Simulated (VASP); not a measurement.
Method: optB88-vdW, VASP's PBE PAW potentials (set 64) (plane waves; VASP 6.6.1).

VASP input:

INCAR:
```
SYSTEM = InAs
PREC = Accurate; ENCUT = 520; LREAL = .FALSE.
LASPH = .TRUE.; ICHARG = 11
EDIFF = 1E-7; NELM = 100; ALGO = Normal
LMAXMIX = 4
ISMEAR = 0; SIGMA = 0.05
GGA = BO; LUSE_VDW = .TRUE.; AGGAC = 0.0
PARAM1 = 0.1833333333; PARAM2 = 0.22
LWAVE = .FALSE.; LCHARG = .FALSE.; LORBIT = 11
```

**POSCAR**
```
InAs
1
    0.0000000000     3.0896461560     3.0896461560
    3.0896461560     0.0000000000     3.0896461560
    3.0896461560     3.0896461560     0.0000000000
In As
1 1
Direct
  0.0000000000   0.0000000000   0.0000000000
  0.2500000000   0.2500000000   0.2500000000
```

### KPOINTS
```
k-points along high-symmetry lines
15
Line-mode
Reciprocal
  0.000000   0.000000   0.000000 ! GAMMA
 -0.500000  -0.500000   0.000000 ! X

 -0.500000  -0.500000   0.000000 ! X
 -0.375000  -0.375000   0.250000 ! U

 -0.375000  -0.000000   0.375000 ! K
  0.000000   0.000000   0.000000 ! GAMMA

  0.000000   0.000000   0.000000 ! GAMMA
 -0.000000  -0.000000   0.500000 ! L

 -0.000000  -0.000000   0.500000 ! L
 -0.500000  -0.250000   0.250000 ! W

 -0.500000  -0.250000   0.250000 ! W
 -0.500000  -0.500000   0.000000 ! X
```

POTCAR, in this order: In_d As (PBE.64 set). Program: vasp_std. Read from the step before: CHGCAR.

Output

File OSZICAR:
```
       N       E                     dE             d eps       ncg     rms          rms(c)
DAV:   1     0.119291556716E+03    0.11929E+03   -0.84948E+03  2355   0.146E+03
DAV:   2     0.700838643260E+01   -0.11228E+03   -0.10896E+03  2425   0.323E+02
DAV:   3    -0.147419693256E+01   -0.84826E+01   -0.83054E+01  3120   0.914E+01
DAV:   4    -0.170100943846E+01   -0.22681E+00   -0.22573E+00  2675   0.172E+01
DAV:   5    -0.171094419347E+01   -0.99348E-02   -0.99339E-02  3472   0.307E+00
DAV:   6    -0.171119940091E+01   -0.25521E-03   -0.25521E-03  2927   0.430E-01
DAV:   7    -0.171120697512E+01   -0.75742E-05   -0.75741E-05  3533   0.750E-02
DAV:   8    -0.171120707649E+01   -0.10137E-06   -0.10127E-06  2701   0.860E-03
DAV:   9    -0.171120707809E+01   -0.15993E-08   -0.17452E-08  2000   0.155E-03
   1 F= -.17112071E+01 E0= -.17096406E+01  d E =-.313287E-02
```

File OUTCAR:
```
 val. band max:        3.7504256232   @ k =   0.0000   0.0000   0.0000

 cond. band min:       3.9305082759   @ k =   0.0000   0.0000   0.0357



 k-point     1 :       0.0000    0.0000    0.0000
  band No.  band energies     occupation
      1     -10.5743      2.00000
      2     -10.5743      2.00000
      3     -10.5743      2.00000
      4     -10.4726      2.00000
      5     -10.4726      2.00000
      6      -7.7578      2.00000
      7       3.0652      2.00000
      8       3.7504      1.46870
      9       3.7504      1.46870
     10       3.7504      1.46868
     11       7.5898      0.00000
     12       7.5898      0.00000
     13       7.5899      0.00000

 k-point     2 :      -0.0357   -0.0357    0.0000
  band No.  band energies     occupation
      1     -10.5765      2.00000
      2     -10.5735      2.00000
      3     -10.5735      2.00000
      4     -10.4728      2.00000
      5     -10.4724      2.00000
      6      -7.7420      2.00000
      7       2.7978      2.00000
      8       3.7040      1.94742
      9       3.7040      1.94742
     10       4.0186      0.00000
     11       7.5197      0.00000
     12       7.6543      0.00000
     13       7.6543      0.00000

 k-point     3 :      -0.0714   -0.0714    0.0000
  band No.  band energies     occupation
      1     -10.5827      2.00000
      2     -10.5712      2.00000
      3     -10.5712      2.00000
      4     -10.4736      2.00000
      5     -10.4717      2.00000
      6      -7.6951      2.00000
      7       2.3462      2.00000
      8       3.5747      2.00000
      9       3.5747      2.00000
     10       4.4698      0.00000
     11       7.3338      0.00000
     12       7.8377      0.00000
     13       7.8377      0.00000

 k-point     4 :      -0.1071   -0.1071    0.0000
  band No.  band energies     occupation
      1     -10.5926      2.00000
      2     -10.5676      2.00000
      3     -10.5676      2.00000
      4     -10.4750      2.00000
...
```

The density is held fixed in this step, so its total energy and stress have no physical meaning. Unless said otherwise, spin-orbit coupling is left out, though it shifts the bands of the heavy elements here.

The two band edges printed in OUTCAR don't give a gap: bands 8 to 10 are degenerate at Γ and only partly filled, so valence and conduction bands touch there and the gap is zero at this level. Real InAs is a semiconductor with a small direct gap.

The compound is InAs in the zinc blende structure. It was relaxed first, which changed the volume by +6 %.
